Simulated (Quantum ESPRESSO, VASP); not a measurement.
An input for Quantum ESPRESSO (LDA (PZ), spin-orbit coupling, PseudoDojo fully relativistic norm-conserving (PBE) pseudopotentials):

```
&CONTROL
   calculation = 'scf'
   prefix = 'run'
   outdir = './work'
   pseudo_dir = './'
   tprnfor = .true.
   tstress = .true.
/
&SYSTEM
   ibrav = 4
   celldm(1) = 7.1422198732
   celldm(3) = 0.838724700777
   nat = 3
   ntyp = 2
   ecutwfc = 90
   occupations = 'smearing'
   smearing = 'gaussian'
   degauss = 0.0036749
   noncolin = .true.
   lspinorb = .true.
   input_dft = 'pz'
/
&ELECTRONS
   conv_thr = 1.0d-9
/
ATOMIC_SPECIES
Hf   178.4900  Hf.upf
Be     9.0122  Be.upf
ATOMIC_POSITIONS {crystal}
Hf    0.0000000000    0.0000000000    0.0000000000
Be    0.3333333333    0.6666666667    0.5000000000
Be    0.6666666667    0.3333333333    0.5000000000
K_POINTS {automatic}
10 10 10  0 0 0
```

Problem. Write the VASP files for the same calculation.

Solution. One set of files that does it:

### INCAR
```
# general
SYSTEM        = HfBe2
PREC          = Accurate
ENCUT         = 300
LREAL         = .FALSE.
LASPH         = .TRUE.

# electronic loop
EDIFF         = 1E-6
NELM          = 100
ALGO          = Normal
LMAXMIX       = 6

# smearing
ISMEAR        = 0
SIGMA         = 0.05

# functional
GGA_COMPAT    = .FALSE.

# spin
MAGMOM        = 9*0.0
LSORBIT       = .TRUE.
LNONCOLLINEAR = .TRUE.

# ions
ISIF          = 2

# output
LWAVE         = .FALSE.
LCHARG        = .FALSE.
LORBIT        = 11
```

File KPOINTS:
```
Automatic mesh
0
Gamma
10 10 10
0 0 0
```

**POSCAR**
```
HfBe2
1
    3.7795000000     0.0000000000     0.0000000000
   -1.8897500000     3.2731430000     0.0000000000
    0.0000000000     0.0000000000     3.1699600000
Hf Be
1 2
Direct
  0.0000000000   0.0000000000   0.0000000000
  0.3333330000   0.6666670000   0.5000000000
  0.6666670000   0.3333330000   0.5000000000
```

POTCAR, in this order: Hf_pv Be (LDA.64 set). Program: vasp_ncl.

Both are inputs of real runs that ended normally. What can't carry over is the choice of potentials or basis and its cut-off, and each code's defaults.

VASP's LDA is the Perdew-Zunger fit; the other code's may be Perdew-Wang, which differs slightly.

The structure comes from a computed database's HfBe2 entry (P6/mmm); how it stands against other phases isn't given here. The cell was not relaxed at this level, and it may have been scaled.
